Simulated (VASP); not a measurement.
Calculation: PBE GGA, VASP's PBE PAW potentials (set 64) (plane waves; VASP).

The input files of a VASP run:

**POSCAR**
```
GaSi215
1.0
 16.4056120506   0.0000000000   0.0000000000
  0.0000000000  16.4056120506   0.0000000000
  0.0000000000   0.0000000000  16.4056120506
Si Ga
215 1
Cartesian
 10.9379605170   0.0003440880   0.0003415977
 12.3041718973   1.3677358816   1.3678610876
 13.6713200216   2.7344181193   0.0006280675
 15.0385175235   4.1012427889   1.3678434499
 13.6712334147   0.0006248766   2.7342887725
 15.0388215883   1.3673588314   4.1011237137
  5.4674663831  16.4030313560  16.4035137581
  6.8349328189   1.3607701588   1.3607145093
  8.2025153195   2.7348545643  16.4055435490
  9.5674873509   4.1032186578   1.3694066586
 10.9365225061   5.4687669511   0.0005854884
 12.3116193200   6.8356862040   1.3593810464
 13.6738829112   8.2030555596  16.4019059769
 15.0384999038   9.5696585287   1.3676139485
  8.2025618753   0.0005446466   2.7352072259
  9.5666013494   1.3706990731   4.1043666750
 10.9364403025   2.7353237977   2.7355900033
 12.3031948463   4.1034135024   4.1050889763
 13.6711462861   5.4684686479   2.7341233957
 15.0381117635   6.8353254134   4.1016585202
 10.9361913145   0.0011741611   5.4685732697
 12.3107366505   1.3600998435   6.8356415692
 13.6718870684   2.7334550213   5.4687615323
 15.0382412185   4.1018811821   6.8354202821
 13.6727709487  16.4025082072   8.2026851422
 15.0379461275   1.3669389806   9.5696129834
  0.0001032766   0.0001655097   0.0001222267
  1.3677009032   1.3675958482   1.3676981405
  2.7349624280   2.7350854979   0.0003549469
  4.1017734153   4.1014805439   1.3680727577
  5.4688951577   5.4690637057   0.0007910212
  6.8356188409   6.8357195467   1.3707901078
  8.2025445116   8.2024644441   0.0011854892
  9.5693432915   9.5699879107   1.3690831433
 10.9358197307  10.9359553313   0.0000842018
 12.3035142964  12.3034762665   1.3665405047
 13.6714822009  13.6715508452  16.4054467066
 15.0386349368  15.0385420564   1.3674141741
  2.7350562172   0.0005589490   2.7350500077
  4.1016772160   1.3681147938   4.1015802983
  5.4730669752   2.7250615853   2.7250706445
  6.8211819860   4.0951544907   4.0947725927
  8.2020341183   5.4690136193   2.7413070852
  9.5803009033   6.8470842704   4.0914016036
 10.9473923249   8.1981592669   2.7226210668
 12.3022634341   9.5684805056   4.1013046151
 13.6708923978  10.9363731855   2.7353739808
 15.0392656374  12.3042919683   4.1016075316
  5.4689977092   0.0011954507   5.4690394680
  6.8355324407   1.3711038307   6.8354502339
  8.2012586283   2.7423781141   5.4696415048
  9.5782072798   4.0924624430   6.8487102617
 10.9308975828   5.4687629908   5.4698288175
 12.3012527303   6.8355055930   6.8356656871
 13.6704711919   8.2022584798   5.4691249396
 15.0386369399   9.5697700097   6.8357636171
  8.2026181532   0.0019095411   8.2025013600
  9.5694999996   1.3689822684   9.5699179047
 10.9462084877   2.7235069370   8.1981550310
 12.3018453272   4.1013503145   9.5682859646
 13.6704475728   5.4690118032   8.2024332832
 15.0385628177   6.8357436367   9.5698005914
 10.9357185327   0.0003133554  10.9358067063
 12.3035069138   1.3663901686  12.3034537908
 13.6705790162   2.7355764244  10.9362953359
 15.0394705222   4.1015497707  12.3038197328
 13.6714860710  16.4054643017  13.6714961686
 15.0386058529   1.3672701410  15.0385735864
 16.4025358884   5.4673390755  16.4024457904
  1.3596687943   6.8353903977   1.3596582258
  2.7356714949   8.2026231519   0.0006942953
  4.1049832783   9.5675576916   1.3706810581
  5.4687557559  10.9367992113   0.0005892896
  6.8359119616  12.3103443316   1.3606332359
  8.2026030190  13.6725430895  16.4027772839
  9.5696523552  15.0380709873   1.3671457504
  0.0003143282   2.7350810832   2.7349800115
  1.3680036589   4.1014639185   4.1016506111
  2.7241707868   5.4736230976   2.7242830045
  4.0927106796   6.8242545635   4.0932904244
  5.4712174902   8.2025580725   2.7422479847
  6.8511001362   9.5769122471   4.0939780246
  8.1978223104  10.9459462604   2.7240515115
  9.5681770264  12.3018078371   4.1011308878
 10.9362233760  13.6705865988   2.7354783500
 12.3038162531  15.0395296939   4.1017105637
 16.4032962672  16.4029078594   5.4674312095
  1.3605130090   1.3605652428   6.8349880205
  2.7247572038   2.7248718298   5.4731433762
  4.0941954662   4.0948072692   6.8219861694
  5.4421487849   5.4454105158   5.4428885730
  8.2278452465   8.2239810670   5.4421140771
  9.5776929393   9.5759752783   6.8185852204
 10.9468490284  10.9467459290   5.4723459535
 12.3098987290  12.3100162014   6.8362879881
 13.6741228367  13.6743818239   5.4689916161
 15.0391458141  15.0386182523   6.8359920210
  2.7354585468   0.0007419012   8.2026200152
  4.1048026820   1.3710823393   9.5666712668
  5.4701094913   2.7425326730   8.2013708099
  6.8500465021   4.0937675980   9.5765210208
  8.2245854350   5.4441193778   8.2226582596
  9.5759905978   6.8183476359   9.5754056065
 10.9288849636   8.2002590852   8.2008947059
 12.3002430157   9.5659524107   9.5661358730
 13.6705251008  10.9360129281   8.2032910835
 15.0382573272  12.3035391558   9.5700894680
  5.4686268193   0.0011899171  10.9363055205
  6.8358653844   1.3607336087  12.3101112883
  8.1980418257   2.7241868971  10.9456620250
  9.5681780911   4.1014062478  12.3016632889
 10.9459074595   5.4723938251  10.9458329157
 12.3092627359   6.8361868721  12.3092312109
 13.6706098423   8.2031256575  10.9362469755
 15.0384459573   9.5701499177  12.3034519140
  8.2025887658  16.4027740733  13.6723142771
  9.5696311247   1.3668121226  15.0378207870
 10.9362178063   2.7355916570  13.6705026185
 12.3037499384   4.1015869458  15.0394994043
 13.6734853425   5.4689243909  13.6735331304
 15.0383654861   6.8355482033  15.0382151122
  0.0002953880  10.9378781838   0.0003073329
  1.3678586743  12.3044297476   1.3678610219
  2.7342727147  13.6713561336   0.0005756647
  4.1013056289  15.0379406808   1.3683502668
  0.0010236249   8.2026831702   2.7360184572
  1.3713569676   9.5674330221   4.1058564063
  2.7358837950  10.9362416929   2.7359693470
  4.1070496799  12.2973871710   4.1072230610
  5.4680950035  13.6693199560   2.7356635858
  6.8352427193  15.0380358793   4.1017518698
  0.0008619574   5.4691369912   5.4689188589
  1.3709183357   6.8359422004   6.8356856675
  2.7425611990   8.2025525553   5.4722269488
  4.0956069870   9.5756678076   6.8526802132
  5.4719019684  10.9251111938   5.4725187735
  6.8353962938  12.2991722263   6.8353743005
  8.2020336704  13.6698435493   5.4691728965
  9.5697121586  15.0384367307   6.8358124911
  0.0000701045   2.7350315251   8.2025752492
  1.3695059356   4.1035007802   9.5676755922
  2.7414450711   5.4696000675   8.2023089615
  4.0925869944   6.8475699979   9.5801357726
  5.4446848546   8.2235614312   8.2285917724
  6.8202610832   9.5767629297   9.5787506895
  8.2007480758  10.9273085500   8.2002469450
  9.5657617135  12.2994319682   9.5652587158
 10.9360285823  13.6704548011   8.2033577756
 12.3032908240  15.0382239106   9.5700332017
  0.0003141855   0.0003449559  10.9379700257
  1.3678587580   1.3677400289  12.3041699860
  2.7357377309   2.7353929014  10.9364643630
  4.1059477019   4.1035707698  12.3019931451
  5.4706471868   5.4689376974  10.9300696342
  6.8356783687   6.8352514651  12.3011377204
  8.2015986346   8.2000342725  10.9293114111
  9.5668253812   9.5660495565  12.3006146619
 10.9359739730  10.9359133526  10.9358698662
 12.3039088497  12.3040710175  12.3038995412
 13.6709018474  13.6709644004  10.9368249288
 15.0381526758  15.0381062610  12.3041381526
  2.7342470826   0.0006270356  13.6712443736
  4.1011205113   1.3673287074  15.0388363518
  5.4689270190   2.7333792224  13.6718274718
  6.8354188417   4.1018898656  15.0382075132
  8.2024245423   5.4689592068  13.6704258402
  9.5698044385   6.8357149089  15.0385176809
 10.9365948286   8.2030217771  13.6709683673
 12.3036201273   9.5702100279  15.0385842927
 13.6708805612  10.9367779448  13.6708859455
 15.0381569773  12.3042663017  15.0381326872
  0.0005673914  13.6713575871   2.7342971099
  1.3682564530  15.0380633521   4.1012408022
  0.0006206620  10.9368341094   5.4687914102
  1.3613730306  12.3096974190   6.8360077901
  2.7354972427  13.6695688767   5.4680417903
  4.1017810833  15.0379968454   6.8351960683
  0.0013451191   8.2024998572   8.2026073911
  1.3693643551   9.5700286294   9.5691689557
  2.7248654562  10.9452648468   8.1975834316
  4.1011955063  12.3017646936   9.5681655064
  5.4692253567  13.6698468353   8.2020665144
  6.8358097186  15.0384871632   9.5696962074
  0.0004665526   5.4687904407  10.9366595192
  1.3597000470   6.8356843190  12.3113352929
  2.7230146341   8.1980394420  10.9469418973
  4.1013197230   9.5685560354  12.3022694599
  5.4727085897  10.9470715033  10.9471331523
  6.8366411222  12.3105554161  12.3104273982
  8.2034610915  13.6702736208  10.9357582244
  9.5700194390  15.0380500800  12.3031398793
  0.0006148298   2.7344190593  13.6713439820
  1.3680172477   4.1012812912  15.0383308686
  2.7346733381   5.4682112537  13.6706617365
  4.1016637405   6.8352768708  15.0380845269
  5.4691469428   8.2021612109  13.6704432302
  6.8357928618   9.5697685152  15.0385899706
  8.2033472661  10.9359670564  13.6705740157
  9.5700775575  12.3034568866  15.0381570233
 10.9368057998  13.6709640756  13.6709252468
 12.3041567401  15.0381112664  15.0381316536
 16.4032097473  13.6722571282   8.2025542582
  1.3672588326  15.0382066437   9.5696399230
  0.0001159368  10.9359547964  10.9358195158
  1.3665870540  12.3034829370  12.3035097602
  2.7353314607  13.6706311401  10.9361989087
  4.1017243477  15.0394640256  12.3038514662
 16.4020156058   8.2029712675  13.6735838205
  1.3674564153   9.5696903572  15.0383407120
  2.7352890342  10.9363736416  13.6709731692
  4.1016226198  12.3042387633  15.0392764323
  5.4688354134  13.6746519735  13.6744624296
  6.8360487155  15.0390226129  15.0390245635
 16.4054448249  13.6715458973  13.6714962162
  1.3674225869  15.0385506825  15.0385989839
  6.8327463331   6.8347777777   6.8316135977
```

**KPOINTS**
```
Automatic mesh
0
Gamma
1 1 1
0 0 0
```

**INCAR**
```
ALGO  =  Fast
EDIFF  =  1E-6
ENCUT  =  400
GGA  =  PE
ISMEAR  =  0
ISPIN  =  2
ISYM  =  0
LASPH  =  .True.
LCHARG  =  .False.
LHYPERFINE  =  .True.
LMAXMIX  =  4
LORBIT  =  11
LREAL  =  Auto
LWAVE  =  .False.
MAGMOM  =  216*0.0046
NELM  =  100
NELMIN  =  4
NUPDOWN  =  1
PREC  =  Normal
SIGMA  =  0.05
SYSTEM  =  GaSi215
```

POTCAR, in this order: Si Ga (PBE.64 set). Program: vasp_gam. Read from the step before: WAVECAR.

Output of the run:

**OSZICAR**
```
       N       E                     dE             d eps       ncg     rms          rms(c)
DAV:   1    -0.116543198522E+04   -0.11654E+04   -0.11225E-05  2640   0.523E-03    0.300E-03
RMM:   2    -0.116543198434E+04    0.88329E-06   -0.47450E-06  1826   0.233E-03    0.103E-03
RMM:   3    -0.116543198441E+04   -0.66553E-07   -0.20320E-06  1734   0.129E-03    0.961E-04
RMM:   4    -0.116543198443E+04   -0.23159E-07   -0.27839E-07  1449   0.608E-04
   1 F= -.11654320E+04 E0= -.11654127E+04  d E =-.385648E-01  mag=     1.0000
```

**OUTCAR**
```
------------------------ aborting loop because EDIFF is reached ----------------------------------------
  FORCE on cell =-STRESS in cart. coord.  units (eV):
  Direction    XX          YY          ZZ          XY          YZ          ZX
  --------------------------------------------------------------------------------------
  Total        4.4060750      4.3605155      4.4186904      0.0461716      0.0290281      0.0614881
  in kB        1.5987669      1.5822354      1.6033445      0.0167536      0.0105330      0.0223113
  external PRESSURE =       1.5947823 kB  Pullay stress =       0.0000000 kB
  volume of cell :     4415.47
      direct lattice vectors                 reciprocal lattice vectors
    16.405612051  0.000000000  0.000000000     0.060954751  0.000000000  0.000000000
     0.000000000 16.405612051  0.000000000     0.000000000  0.060954751  0.000000000
     0.000000000  0.000000000 16.405612051     0.000000000  0.000000000  0.060954751
 POSITION                                       TOTAL-FORCE (eV/Angst)
 -----------------------------------------------------------------------------------
     10.93796      0.00034      0.00034        -0.000456     -0.001399     -0.000475
     12.30417      1.36774      1.36786        -0.003510      0.003286      0.001436
     13.67132      2.73442      0.00063        -0.000850     -0.002619      0.000506
     15.03852      4.10124      1.36784        -0.001512     -0.003330     -0.001501
     13.67123      0.00062      2.73429         0.000154     -0.001769     -0.000876
     15.03882      1.36736      4.10112        -0.001056      0.000840     -0.004374
      5.46747     16.40303     16.40351        -0.006461     -0.009926     -0.004622
      6.83493      1.36077      1.36071         0.005799     -0.003825     -0.003607
      8.20252      2.73485     16.40554         0.004058      0.001805     -0.000296
      9.56749      4.10322      1.36941         0.000772      0.006652      0.009895
     10.93652      5.46877      0.00059        -0.001295     -0.004090      0.000419
     12.31162      6.83569      1.35938        -0.000117     -0.001592      0.000205
     13.67388      8.20306     16.40191        -0.001329      0.002422      0.002948
     15.03850      9.56966      1.36761         0.005058      0.001827      0.001499
      8.20256      0.00054      2.73521         0.003341     -0.004047      0.002777
      9.56660      1.37070      4.10437         0.003348      0.006072     -0.000233
     10.93644      2.73532      2.73559        -0.001314      0.003617      0.004535
     12.30319      4.10341      4.10509        -0.013197      0.008140      0.002253
     13.67115      5.46847      2.73412        -0.002729     -0.003603      0.003959
     15.03811      6.83533      4.10166         0.000940      0.000923      0.003362
     10.93619      0.00117      5.46857        -0.001868     -0.005408     -0.002518
     12.31074      1.36010      6.83564         0.001348     -0.000402     -0.001677
     13.67189      2.73346      5.46876        -0.003052      0.003618     -0.000729
     15.03824      4.10188      6.83542         0.000876      0.002310      0.000691
     13.67277     16.40251      8.20269         0.004837     -0.007481      0.005039
     15.03795      1.36694      9.56961         0.002302      0.004511      0.003868
      0.00010      0.00017      0.00012         0.002107      0.000093      0.001779
      1.36770      1.36760      1.36770         0.000519      0.003228      0.000710
      2.73496      2.73509      0.00035        -0.005584     -0.007384     -0.002783
      4.10177      4.10148      1.36807        -0.005582      0.002130     -0.006108
      5.46890      5.46906      0.00079         0.003494      0.002730      0.001192
      6.83562      6.83572      1.37079         0.004324     -0.002331     -0.000719
      8.20254      8.20246      0.00119        -0.004367     -0.004571      0.004247
      9.56934      9.56999      1.36908         0.005301     -0.002582     -0.008830
     10.93582     10.93596      0.00008         0.002491      0.003852     -0.000946
     12.30351     12.30348      1.36654        -0.000391     -0.000154      0.001755
     13.67148     13.67155     16.40545        -0.001636     -0.002328      0.002128
     15.03863     15.03854      1.36741        -0.001924      0.000224     -0.000191
      2.73506      0.00056      2.73505        -0.005651     -0.007969     -0.006057
      4.10168      1.36811      4.10158        -0.003657     -0.006157     -0.001122
      5.47307      2.72506      2.72507         0.002959     -0.007050     -0.006808
      6.82118      4.09515      4.09477         0.001402      0.000407     -0.002682
      8.20203      5.46901      2.74131        -0.007051      0.000540      0.002790
      9.58030      6.84708      4.09140        -0.008619      0.017621      0.016749
     10.94739      8.19816      2.72262        -0.001520      0.000011      0.002956
     12.30226      9.56848      4.10130         0.008196      0.000268     -0.003207
     13.67089     10.93637      2.73537         0.001684      0.002980     -0.003518
     15.03927     12.30429      4.10161         0.002198     -0.003527     -0.002152
      5.46900      0.00120      5.46904         0.003062     -0.005458      0.002231
      6.83553      1.37110      6.83545         0.001890      0.000045     -0.000463
      8.20126      2.74238      5.46964        -0.006573      0.003080      0.003543
      9.57821      4.09246      6.84871        -0.001563      0.016677      0.010827
     10.93090      5.46876      5.46983        -0.004982      0.002795      0.003919
     12.30125      6.83551      6.83567         0.002048     -0.003328     -0.002851
     13.67047      8.20226      5.46912         0.001263     -0.001611      0.000816
     15.03864      9.56977      6.83576        -0.001608     -0.003628      0.000080
      8.20262      0.00191      8.20250        -0.007757      0.006325     -0.008126
      9.56950      1.36898      9.56992         0.003892     -0.005504      0.000279
     10.94621      2.72351      8.19816         0.002987     -0.001902     -0.000710
     12.30185      4.10135      9.56829         0.009495     -0.003299      0.001765
     13.67045      5.46901      8.20243         0.000783      0.001695     -0.003107
     15.03856      6.83574      9.56980        -0.001392      0.000143     -0.003450
     10.93572      0.00031     10.93581         0.004928     -0.006358      0.004414
     12.30351      1.36639     12.30345        -0.001012      0.004787     -0.000142
     13.67058      2.73558     10.93630         0.003811     -0.007181      0.001737
     15.03947      4.10155     12.30382        -0.002148     -0.001306      0.000583
     13.67149     16.40546     13.67150        -0.001639      0.000445     -0.002019
     15.03861      1.36727     15.03857        -0.001462      0.002644     -0.000846
     16.40254      5.46734     16.40245        -0.003690     -0.006683     -0.004620
      1.35967      6.83539      1.35966        -0.001251      0.004260     -0.000796
      2.73567      8.20262      0.00069         0.002308      0.006355     -0.001549
      4.10498      9.56756      1.37068        -0.000594     -0.002158      0.003757
      5.46876     10.93680      0.00059        -0.002648     -0.002174     -0.000661
      6.83591     12.31034      1.36063        -0.007111      0.005252     -0.002528
      8.20260     13.67254     16.40278         0.006834      0.006463     -0.005027
      9.56965     15.03807      1.36715         0.002223      0.003428      0.002574
      0.00031      2.73508      2.73498        -0.002419     -0.008023     -0.006187
      1.36800      4.10146      4.10165        -0.006180      0.001927     -0.003545
      2.72417      5.47362      2.72428        -0.007346      0.003918     -0.008633
      4.09271      6.82425      4.09329         0.002240     -0.011928      0.000258
      5.47122      8.20256      2.74225        -0.000589     -0.009052      0.004097
      6.85110      9.57691      4.09398         0.011791     -0.007576      0.006818
      8.19782     10.94595      2.72405         0.000665      0.004367     -0.003865
      9.56818     12.30181      4.10113         0.003870      0.009975      0.000076
     10.93622     13.67059      2.73548         0.003285      0.004153     -0.004317
     12.30382     15.03953      4.10171        -0.002647      0.001294     -0.003154
     16.40330     16.40291      5.46743        -0.003924     -0.009636     -0.006191
      1.36051      1.36057      6.83499        -0.003073     -0.003316      0.005812
      2.72476      2.72487      5.47314        -0.004591     -0.006218      0.002346
      4.09420      4.09481      6.82199        -0.004706     -0.001994     -0.004927
      5.44215      5.44541      5.44289         0.002793      0.002604      0.004041
      8.22785      8.22398      5.44211        -0.004287     -0.009050      0.003702
      9.57769      9.57598      6.81859        -0.005290     -0.000031     -0.007121
     10.94685     10.94675      5.47235         0.004354      0.003321     -0.001448
     12.30990     12.31002      6.83629         0.007227      0.005556      0.005468
     13.67412     13.67438      5.46899         0.003300      0.003940     -0.006169
...
```
(Selected blocks of OUTCAR.)

File OUTCAR:
```
 val. band max:        5.6514647907   @ k =   0.0000   0.0000   0.0000

 cond. band min:       6.3349376722   @ k =   0.0000   0.0000   0.0000


 Fermi energy:         5.9099468060

 spin component 1

 k-point     1 :       0.0000    0.0000    0.0000
  band No.  band energies     occupation
      1      -6.2187      1.00000
      2      -5.7564      1.00000
      3      -5.7560      1.00000
      4      -5.7466      1.00000
      5      -5.7462      1.00000
      6      -5.7461      1.00000
      7      -5.6990      1.00000
      8      -5.2995      1.00000
      9      -5.2991      1.00000
     10      -5.2990      1.00000
     11      -5.2988      1.00000
     12      -5.2986      1.00000
     13      -5.2903      1.00000
     14      -5.2899      1.00000
     15      -5.2896      1.00000
     16      -5.2762      1.00000
     17      -5.2755      1.00000
     18      -5.2752      1.00000
     19      -5.1943      1.00000
     20      -4.8728      1.00000
     21      -4.8705      1.00000
     22      -4.8703      1.00000
     23      -4.8689      1.00000
     24      -4.8652      1.00000
     25      -4.8648      1.00000
     26      -4.8642      1.00000
     27      -4.7982      1.00000
     28      -4.3534      1.00000
     29      -4.3533      1.00000
     30      -4.3490      1.00000
     31      -4.3487      1.00000
     32      -4.3470      1.00000
     33      -4.3283      1.00000
     34      -3.9888      1.00000
     35      -3.9882      1.00000
     36      -3.9877      1.00000
     37      -3.9876      1.00000
     38      -3.9833      1.00000
     39      -3.9831      1.00000
     40      -3.9822      1.00000
     41      -3.9812      1.00000
     42      -3.9811      1.00000
     43      -3.9805      1.00000
     44      -3.9802      1.00000
     45      -3.9802      1.00000
     46      -3.9742      1.00000
     47      -3.9739      1.00000
     48      -3.9725      1.00000
     49      -3.9707      1.00000
...
```

The supercell is sampled at Γ alone, which is coarse: total energies, pressure and levels can be off, energies of defects by several tenths of an eV.

The cell is a supercell with a defect, built from Si (diamond): Ga_Si.
